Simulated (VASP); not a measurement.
# YP (F-43m) in VASP: further runs

Runs on YP. Level: PBE. Tasks: single point.

All numbers are computed with VASP 6.6.1; they aren't measurements. Logs are shortened: lines on timing, memory, paths and dates and some standing lists are left out, and cuts for length are marked.

### Step 1. The cell of the first run

It takes space group F-43m (No. 216, cubic). The conventional cell has a = 6.226 Å, b = 6.226 Å, c = 6.226 Å, α = 90.00°, β = 90.00°, γ = 90.00°. Within 3.6 Å of Y (site symmetry -43m) lie 4 P at 2.70 Å. P (site symmetry -43m) has 4 Y at 2.70 Å within 3.6 Å.

### Step 2. Single point, PBE (30.17 Å³/atom)

Input file INCAR:

```
SYSTEM = YP
ALGO = Normal ; EDIFF = 1E-6
ENCUT = 500 ; GGA = PE
GGA_COMPAT = .False. ; ISIF = 2
ISMEAR = 0 ; LASPH = .True.
LCHARG = .True. ; LELF = .True.
LREAL = .False. ; LVHAR = .True.
LWAVE = .False. ; NBANDS = 15
NELM = 120 ; PREC = Accurate
SIGMA = 0.01
```

Input file KPOINTS:

```
k-points
0
Gamma
  6 6 6
  0 0 0
```

Input file POSCAR:

```
YP
1.0
    0.0000000000      3.1131268190      3.1131268190
    3.1131268190      0.0000000000      3.1131268190
    3.1131268190      3.1131268190      0.0000000000
Y P
1 1
Direct
    0.0000000000      0.0000000000      0.0000000000
    0.2500000000      0.2500000000      0.2500000000
```

Potentials or basis: VASP PAW PBE potentials, release 64 (Y_sv, P).

On the command line:

```bash
$ cat potpaw_PBE.64/Y_sv/POTCAR potpaw_PBE.64/P/POTCAR > POTCAR
$ mpirun -np 1 vasp_std > vasp.out
```

OUTCAR:

```text
SYSTEM = YP
   EDIFF = 1E-6
   ENCUT = 500
   GGA = PE
   ISIF = 2
   ISMEAR = 0
   LASPH = .True.
   LREAL = .False.
   NELM = 120
   PREC = Accurate

 ion  position               nearest neighbor table
   1  0.000  0.000  0.000-   2 2.70   2 2.70   2 2.70   2 2.70
   2  0.250  0.250  0.250-   1 2.70   1 2.70   1 2.70   1 2.70

  LATTYP: Found a face centered cubic cell.
 ALAT       =     6.2262536380

  Lattice vectors:

 A1 = (   0.0000000000,   3.1131268190,   3.1131268190)
 A2 = (   3.1131268190,   0.0000000000,   3.1131268190)
 A3 = (   3.1131268190,   3.1131268190,   0.0000000000)

Analysis of symmetry for initial positions (statically):
=====================================================================
 Subroutine PRICEL returns:
 Original cell was already a primitive cell.

 Routine SETGRP: Setting up the symmetry group for a
 face centered cubic supercell.

 Subroutine GETGRP returns: Found 24 space group operations
 (whereof 24 operations were pure point group operations)
 out of a pool of 48 trial point group operations.

The static configuration has the point symmetry T_d .

Analysis of symmetry for dynamics (positions and initial velocities):
=====================================================================
 Subroutine PRICEL returns:
 Original cell was already a primitive cell.

 Routine SETGRP: Setting up the symmetry group for a
 face centered cubic supercell.

 Subroutine GETGRP returns: Found 24 space group operations
 (whereof 24 operations were pure point group operations)
 out of a pool of 48 trial point group operations.

The dynamic configuration has the point symmetry T_d .

 Subroutine INISYM returns: Found 24 space group operations
 (whereof 24 operations are pure point group operations),
 and found     1 'primitive' translations

----------------------------------------------------------------------------------------

                                     Primitive cell

  volume of cell :      60.3421

  direct lattice vectors                    reciprocal lattice vectors
     0.000000000  3.113126819  3.113126819    -0.160610225  0.160610225  0.160610225
     3.113126819  0.000000000  3.113126819     0.160610225 -0.160610225  0.160610225
     3.113126819  3.113126819  0.000000000     0.160610225  0.160610225 -0.160610225

  length of vectors
     4.402626169  4.402626169  4.402626169     0.278185071  0.278185071  0.278185071

  position of ions in fractional coordinates (direct lattice)
     0.000000000  0.000000000  0.000000000
[... 79 lines left out ...]
   PSTRESS=    0.0 pullay stress
   NELECT =      16.0000    total number of electrons
   NUPDOWN=      -1.0000    fix difference up-down
   EMIN   =  10.00;   EMAX   =-10.00  energy-range for DOS
   EFERMI =   0.00;   METHOD = LEGACY
   ISMEAR =     0;   SIGMA  =   0.01  broadening in eV -4-tet -1-fermi 0-gaus
   EFERMI_NEDOS =   21; number of points for ismear=-14 and -15
   IALGO  =     38    algorithm
   IMIX   =      4    mixing-type and parameters
     AMIX     =   0.40;   BMIX     =  1.00
     AMIX_MAG =   1.60;   BMIX_MAG =  1.00
  volume/ion in A,a.u.               =      30.17       203.60
  Fermi-wavevector in a.u.,A,eV,Ry     =   1.051739  1.987499 15.050154  1.106155
  Thomas-Fermi vector in A             =   2.186794
   LORBIT       =      0    0 simple, 1 ext, 2 COOP (PROOUT), +10 PAW based schemes
   GGA     = PE    functional components
   LHFCALC =     F    Hartree Fock is set to
   AEXX    =    0.0000 exact exchange contribution
   IVDW    =     0    specifies the selected vdW correction
   LEPSILON=     F    determine dielectric tensor
   LRPA    =     F    only Hartree local field effects (RPA)
 non-spin polarized calculation
 Gauss-broadening in eV      SIGMA  =   0.01
  energy-cutoff  :      500.00
  volume of cell :       60.34
 maximum number of plane-waves:      1544
   NGX = 17   NGY = 17   NGZ = 17

 number of electron      16.0000000 magnetization

 Free energy of the ion-electron system (eV)
  ---------------------------------------------------
  ext. energy  EPLUGINS =         0.00000000
  ---------------------------------------------------
  free energy    TOTEN  =       -14.03084525 eV

  energy without entropy =      -14.03084525  energy(sigma->0) =      -14.03084525

 E-fermi :   1.6568     XC(G=0):  -8.6139

 val. band max:        1.6149349162   @ k =   0.5000   0.5000   0.0000
 cond. band min:       3.2239199173   @ k =   0.5000   0.5000   0.0000
 fundamental gap:      1.6089850012
 Fermi energy:         1.6567768467

 k-point     1 :       0.0000    0.0000    0.0000
  band No.  band energies     occupation
      1     -39.8908      2.00000
      2     -19.8740      2.00000
      3     -19.8740      2.00000
      4     -19.8740      2.00000
      5      -7.0229      2.00000
      6       0.7424      2.00000
      7       0.7424      2.00000
      8       0.7424      2.00000
      9       4.6709      0.00000
     10       5.0431      0.00000
     11       5.0431      0.00000
     12       8.6576      0.00000
     13       8.6576      0.00000
     14       8.6576      0.00000
[... 257 lines left out ...]
      2     -19.9680      2.00000
      3     -19.9223      2.00000
      4     -19.9099      2.00000
      5      -6.1236      2.00000
      6      -0.0650      2.00000
      7       0.9681      2.00000
      8       1.5943      2.00000
      9       3.2410      0.00000
     10       4.8927      0.00000
     11       5.9734      0.00000
     12       6.4761      0.00000
     13       7.4634      0.00000
     14      10.5163      0.00000
     15      11.1053      0.00000

------------------------ aborting loop because EDIFF is reached ----------------------------------------

  FORCE on cell =-STRESS in cart. coord.  units (eV):
  Direction    XX          YY          ZZ          XY          YZ          ZX
  --------------------------------------------------------------------------------------
  -------------------------------------------------------------------------------------
  Total        0.6559970      0.6559970      0.6559970      0.0000000      0.0000000      0.0000000
  in kB       17.4177488     17.4177488     17.4177488      0.0000000      0.0000000      0.0000000
  external PRESSURE =      17.4177488 kB  Pullay stress =       0.0000000 kB

 VOLUME and BASIS-vectors are now :
 -----------------------------------------------------------------------------
  energy-cutoff  :      500.00
  volume of cell :       60.34
      direct lattice vectors                 reciprocal lattice vectors
     0.000000000  3.113126819  3.113126819    -0.160610225  0.160610225  0.160610225
     3.113126819  0.000000000  3.113126819     0.160610225 -0.160610225  0.160610225
     3.113126819  3.113126819  0.000000000     0.160610225  0.160610225 -0.160610225

 POSITION                                       TOTAL-FORCE (eV/Angst)
 -----------------------------------------------------------------------------------
      0.00000      0.00000      0.00000        -0.000000     -0.000000     -0.000000
      1.55656      1.55656      1.55656         0.000000      0.000000      0.000000
 -----------------------------------------------------------------------------------
    total drift:                                0.000000      0.000000      0.000000

  FREE ENERGIE OF THE ION-ELECTRON SYSTEM (eV)
  ---------------------------------------------------
  free  energy   TOTEN  =       -14.0308452520 eV

  energy  without entropy=      -14.0308452520  energy(sigma->0) =      -14.03084525
```

stdout:

```text
POSCAR found type information on POSCAR Y P
 POSCAR found :  2 types and       2 ions
 scaLAPACK will be used
 LDA part: xc-table for (Slater+PW92), standard interpolation
 POSCAR, INCAR and KPOINTS ok, starting setup
 FFT: planning ... GRIDC
 FFT: planning ... GRID_SOFT
 FFT: planning ... GRID
 WAVECAR not read
 entering main loop
```

Wall time 16 s (1 thread of Intel Xeon (Emerald Rapids), shared host); peak memory 0.19 GiB.

Results:

```yaml
Free_energy: -14.0308 eV
Pressure: 1.7 GPa
Band_gap_on_the_k_mesh: 1.61 eV
```

Levels at points of the mesh, in eV from the valence-band top:
```
           k point  band 5  band 6  band 7  band 8  band 9  band 10  band 11  band 12
(0.00, 0.00, 0.00)   -8.64   -0.87   -0.87   -0.87    3.06     3.43     3.43     7.04
(0.50, 0.00, 0.00)   -7.96   -1.73   -0.55   -0.55    3.62     3.85     3.85     5.34
(0.50, 0.50, 0.00)   -7.74   -2.09    0.00    0.00    1.61     3.54     4.62     4.62
```

Caveat: the structure was generated, so it needn't be the stable form of YP. A k mesh can miss the band edges.

### Step 3. Single point, PBE

This run uses another cell than the first one, of 31.10 Å³/atom.

Input file INCAR:

```
ALGO     = Normal         # electronic algorithm
EDIFF    = 1E-6           # SCF threshold, eV
ENCUT    = 500            # plane-wave cutoff, eV
GGA      = PE             # functional
GGA_COMPAT= False        
ISIF     = 2              # what is computed and relaxed
ISMEAR   = 0              # smearing method
LASPH    = True           # aspherical terms in the spheres
LCHARG   = False          # write CHGCAR
LREAL    = False          # projectors in reciprocal space
LWAVE    = False          # write WAVECAR
NBANDS   = 15             # bands
NELM     = 120            # most SCF steps
PREC     = Accurate       # precision mode
SIGMA    = 0.01           # smearing width, eV
```

Input file KPOINTS:

```
k-points
0
Gamma
  6 6 6
```

Input file POSCAR:

```
YP
1.0
    0.0000000000      3.1448956134      3.1448956134
    3.1448956134      0.0000000000      3.1448956134
    3.1448956134      3.1448956134      0.0000000000
Y P
1 1
Direct
    0.0000000000      0.0000000000      0.0000000000
    0.2500000000      0.2500000000      0.2500000000
```

Potentials or basis: VASP PAW PBE potentials, release 64 (Y_sv, P).

On the command line:

```bash
$ cat potpaw_PBE.64/Y_sv/POTCAR potpaw_PBE.64/P/POTCAR > POTCAR
$ mpirun -np 1 vasp_std > vasp.out
```

Wall time 14 s (1 thread of Intel Xeon 8481C, shared host); peak memory 0.19 GiB.

It converged, with:

- Free energy: -14.0407 eV
- Pressure: 0.0 GPa
- Band gap on the k mesh: 1.64 eV

Levels at points of the mesh, in eV from the valence-band top:
```tsv
k point	band 4	band 5	band 6	band 7	band 8	band 9	band 10	band 11	band 12	band 13
(0.00, 0.00, 0.00)	-21.58	-8.55	-0.82	-0.82	-0.82	2.97	3.40	3.40	6.92	6.92
(0.50, 0.00, 0.00)	-21.59	-7.92	-1.68	-0.51	-0.51	3.56	3.80	3.80	5.25	5.25
(0.50, 0.50, 0.00)	-21.61	-7.71	-2.00	0.00	0.00	1.64	3.48	4.54	4.54	4.54
```

Caveat: the structure was generated, so it needn't be the stable form of YP. A k mesh can miss the band edges.
